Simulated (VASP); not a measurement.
# InAu (R-3m) in VASP: single point with PBE

Aim: the single point of InAu with PBE.

Program: VASP 6.6.1. These are calculated values, not measurements. Logs are shortened: lines on timing, memory, paths and dates and some standing lists are left out, and cuts for length are marked.

### 1 Starting point

It takes space group R-3m (No. 166, trigonal). The conventional cell has a = 3.123 Å, b = 3.123 Å, c = 15.300 Å, α = 90.00°, β = 90.00°, γ = 120.00°. Au (site symmetry -3m) is surrounded by 6 Au at 3.12 Å and 6 In at 3.12 Å. In (site symmetry -3m) is surrounded by 6 Au at 3.12 Å and 6 In at 3.12 Å.

The cell was built by a generator and needn't be a form met in nature.

### 2 Single point, PBE

Contents of INCAR:

```
SYSTEM = InAu
PREC = Accurate
ENCUT = 520
EDIFF = 1E-7
ISMEAR = 0
SIGMA = 0.1
LREAL = .False.
LASPH = .True.
NELM = 80
ALGO = Normal
ISIF = 2
LWAVE = .False.
LCHARG = .False.
GGA = PE
NBANDS = 19
```

Contents of KPOINTS:

```
regular mesh
0
Gamma
  6 6 6
  0 0 0
```

Contents of POSCAR:

```
InAu
1.0
    4.4167200000      2.2083600000      2.2083600000
    2.2083600000      4.4167200000      2.2083600000
    2.2083600000      2.2083600000      4.4167200000
Au In
1 1
Direct
    0.0000000000      0.0000000000      0.0000000000
    0.5000000000      0.5000000000      0.5000000000
```

Potentials or basis: VASP PAW PBE potentials, release 64 (Au, In_d).

Started as:

```console
$ cat potpaw_PBE.64/Au/POTCAR potpaw_PBE.64/In_d/POTCAR > POTCAR
$ mpirun -np 1 vasp_std > vasp.out
```

OUTCAR:

```text
SYSTEM = InAu
   PREC = Accurate
   ENCUT = 520
   EDIFF = 1E-7
   ISMEAR = 0
   LREAL = .False.
   LASPH = .True.
   NELM = 80
   ISIF = 2
   GGA = PE

 ion  position               nearest neighbor table
   1  0.000  0.000  0.000-   2 3.12   2 3.12   2 3.12   2 3.12   2 3.12   2 3.12
   2  0.500  0.500  0.500-   1 3.12   1 3.12   1 3.12   1 3.12   1 3.12   1 3.12

  LATTYP: Found a trigonal (rhomboedric) cell.
 ALAT       =     5.4093551684
 COS(alpha) =     0.8333333333

  Lattice vectors:

 A1 = (   4.4167200000,   2.2083600000,   2.2083600000)
 A2 = (   2.2083600000,   4.4167200000,   2.2083600000)
 A3 = (   2.2083600000,   2.2083600000,   4.4167200000)

Analysis of symmetry for initial positions (statically):
=====================================================================
 Subroutine PRICEL returns:
 Original cell was already a primitive cell.

 Routine SETGRP: Setting up the symmetry group for a
 trigonal (rhombohedral) supercell.

 Subroutine GETGRP returns: Found 12 space group operations
 (whereof 12 operations were pure point group operations)
 out of a pool of 12 trial point group operations.

The static configuration has the point symmetry D_3d.

Analysis of symmetry for dynamics (positions and initial velocities):
=====================================================================
 Subroutine PRICEL returns:
 Original cell was already a primitive cell.

 Routine SETGRP: Setting up the symmetry group for a
 trigonal (rhombohedral) supercell.

 Subroutine GETGRP returns: Found 12 space group operations
 (whereof 12 operations were pure point group operations)
 out of a pool of 12 trial point group operations.

The dynamic configuration has the point symmetry D_3d.

 Subroutine INISYM returns: Found 12 space group operations
 (whereof 12 operations are pure point group operations),
 and found     1 'primitive' translations

----------------------------------------------------------------------------------------

                                     Primitive cell

  volume of cell :      43.0794

  direct lattice vectors                    reciprocal lattice vectors
     4.416720000  2.208360000  2.208360000     0.339618540 -0.113206180 -0.113206180
     2.208360000  4.416720000  2.208360000    -0.113206180  0.339618540 -0.113206180
     2.208360000  2.208360000  4.416720000    -0.113206180 -0.113206180  0.339618540

  length of vectors
[... 74 lines left out ...]
   ISTART =      0    job   : 0-new  1-cont  2-samecut
   ICHARG =      2    charge: 1-file 2-atom 10-const
   ISPIN  =      1    spin polarized calculation?
   LNONCOLLINEAR =      F non collinear calculations
   LSORBIT =      F    spin-orbit coupling
   LASPH  =      T    aspherical Exc in radial PAW
   ENCUT  =  520.0 eV  38.22 Ry    6.18 a.u.  10.06 10.06 10.06*2*pi/ulx,y,z
   NELM   =     80;   NELMIN=  2; NELMDL= -5     # of ELM steps
   EDIFF  = 0.1E-06   stopping-criterion for ELM
   LREAL  =      F    real-space projection
   EDIFFG = 0.1E-05   stopping-criterion for IOM
   NSW    =      0    number of steps for IOM
   IBRION =     -1    ionic relax: 0-MD 1-quasi-New 2-CG
   NFREE  =      0    steps in history (QN), initial steepest desc. (CG)
   ISIF   =      2    stress and relaxation
   ISYM   =      2    0-nonsym 1-usesym 2-fastsym
   POTIM  = 0.5000    time-step for ionic-motion
   TEBEG  =    0.0;   TEEND  =   0.0 temperature during run
   PSTRESS=    0.0 pullay stress
   NELECT =      24.0000    total number of electrons
   NUPDOWN=      -1.0000    fix difference up-down
   EMIN   =  10.00;   EMAX   =-10.00  energy-range for DOS
   EFERMI =   0.00;   METHOD = LEGACY
   ISMEAR =     0;   SIGMA  =   0.10  broadening in eV -4-tet -1-fermi 0-gaus
   EFERMI_NEDOS =   21; number of points for ismear=-14 and -15
   IALGO  =     38    algorithm
   IMIX   =      4    mixing-type and parameters
     AMIX     =   0.40;   BMIX     =  1.00
     AMIX_MAG =   1.60;   BMIX_MAG =  1.00
  volume/ion in A,a.u.               =      21.54       145.36
  Fermi-wavevector in a.u.,A,eV,Ry     =   1.347065  2.545585 24.688934  1.814585
  Thomas-Fermi vector in A             =   2.474846
   LORBIT       =      0    0 simple, 1 ext, 2 COOP (PROOUT), +10 PAW based schemes
   GGA     = PE    functional components
   LHFCALC =     F    Hartree Fock is set to
   AEXX    =    0.0000 exact exchange contribution
   IVDW    =     0    specifies the selected vdW correction
   LEPSILON=     F    determine dielectric tensor
   LRPA    =     F    only Hartree local field effects (RPA)
 non-spin polarized calculation
 Gauss-broadening in eV      SIGMA  =   0.10
  energy-cutoff  :      520.00
  volume of cell :       43.08
 maximum number of plane-waves:      1177
   NGX = 21   NGY = 21   NGZ = 21

 number of electron      23.9999998 magnetization

 Free energy of the ion-electron system (eV)
  ---------------------------------------------------
  ext. energy  EPLUGINS =         0.00000000
  ---------------------------------------------------
  free energy    TOTEN  =        -5.64160220 eV

  energy without entropy =       -5.62915891  energy(sigma->0) =       -5.63538055

 E-fermi :   8.1189     XC(G=0): -11.2872

 val. band max:        8.0874177009   @ k =  -0.1667   0.5000   0.1667
 cond. band min:       8.1480307255   @ k =  -0.1667   0.1667   0.1667
 fundamental gap:      0.0606130245
 Fermi energy:         8.1189030968

 k-point     1 :       0.0000    0.0000    0.0000
  band No.  band energies     occupation
      1      -6.7018      2.00000
      2      -6.6248      2.00000
      3      -6.6248      2.00000
      4      -6.2916      2.00000
      5      -6.2916      2.00000
      6      -1.5502      2.00000
[... 505 lines left out ...]
      6       2.4974      2.00000
[... 11 lines left out ...]
     18      18.9366      0.00000
     19      19.9992      0.00000

 [... further k-points ...]
[... 5 lines left out ...]
  --------------------------------------------------------------------------------------
  -------------------------------------------------------------------------------------
  Total       -0.2719901     -0.2719901     -0.2719901     -0.6877624     -0.6877624     -0.6877624
  in kB      -10.1156552    -10.1156552    -10.1156552    -25.5787542    -25.5787542    -25.5787542
  external PRESSURE =     -10.1156552 kB  Pullay stress =       0.0000000 kB

 VOLUME and BASIS-vectors are now :
 -----------------------------------------------------------------------------
  energy-cutoff  :      520.00
  volume of cell :       43.08
      direct lattice vectors                 reciprocal lattice vectors
     4.416720000  2.208360000  2.208360000     0.339618540 -0.113206180 -0.113206180
     2.208360000  4.416720000  2.208360000    -0.113206180  0.339618540 -0.113206180
     2.208360000  2.208360000  4.416720000    -0.113206180 -0.113206180  0.339618540

 POSITION                                       TOTAL-FORCE (eV/Angst)
 -----------------------------------------------------------------------------------
      0.00000      0.00000      0.00000        -0.000000      0.000000      0.000000
      4.41672      4.41672      4.41672         0.000000     -0.000000     -0.000000
 -----------------------------------------------------------------------------------
    total drift:                               -0.000000      0.000000     -0.000000

  FREE ENERGIE OF THE ION-ELECTRON SYSTEM (eV)
  ---------------------------------------------------
  free  energy   TOTEN  =        -5.6416022010 eV

  energy  without entropy=       -5.6291589089  energy(sigma->0) =       -5.63538055
```

OSZICAR:

```text
N       E                     dE             d eps       ncg     rms          rms(c)
DAV:   1     0.183183786643E+03    0.18318E+03   -0.12130E+04  1235   0.161E+03
DAV:   2     0.584125192182E+01   -0.17734E+03   -0.16967E+03  1225   0.377E+02
DAV:   3    -0.578815940675E+01   -0.11629E+02   -0.11496E+02  1436   0.954E+01
DAV:   4    -0.604667499135E+01   -0.25852E+00   -0.25813E+00  1463   0.132E+01
DAV:   5    -0.605729763113E+01   -0.10623E-01   -0.10619E-01  1676   0.272E+00    0.606E+00
DAV:   6    -0.569772018758E+01    0.35958E+00   -0.26328E+00  1276   0.105E+01    0.465E+00
DAV:   7    -0.564991432874E+01    0.47806E-01   -0.15340E-01  1534   0.384E+00    0.263E+00
DAV:   8    -0.564280259140E+01    0.71117E-02   -0.31264E-02  1689   0.185E+00    0.350E-01
DAV:   9    -0.564174611183E+01    0.10565E-02   -0.94378E-03  1599   0.106E+00    0.206E-01
DAV:  10    -0.564160170621E+01    0.14441E-03   -0.12276E-03  1360   0.248E-01    0.546E-02
DAV:  11    -0.564160143320E+01    0.27301E-06   -0.51971E-05  1507   0.576E-02    0.211E-02
DAV:  12    -0.564160193658E+01   -0.50338E-06   -0.23721E-06  1472   0.116E-02    0.639E-03
DAV:  13    -0.564160229975E+01   -0.36317E-06   -0.39256E-07  1417   0.782E-03    0.964E-04
DAV:  14    -0.564160220099E+01    0.98757E-07   -0.78763E-08   846   0.194E-03
   1 F= -.56416022E+01 E0= -.56353806E+01  d E =-.124433E-01
```

Run time: 43 s. Hardware: 1 thread of AMD EPYC 9R45 (Zen 5), shared host; peak memory 0.21 GiB.

What came out:

```
Free energy            : -5.6416 eV
Pressure               : -1.0 GPa
Band gap on the k mesh : none (metal or under the smearing width)
```

Caveat: the k mesh is coarse (spacing up to 0.39 Å⁻¹), so the values aren't converged. The run has no spin-orbit coupling, so splittings on Au are missing.
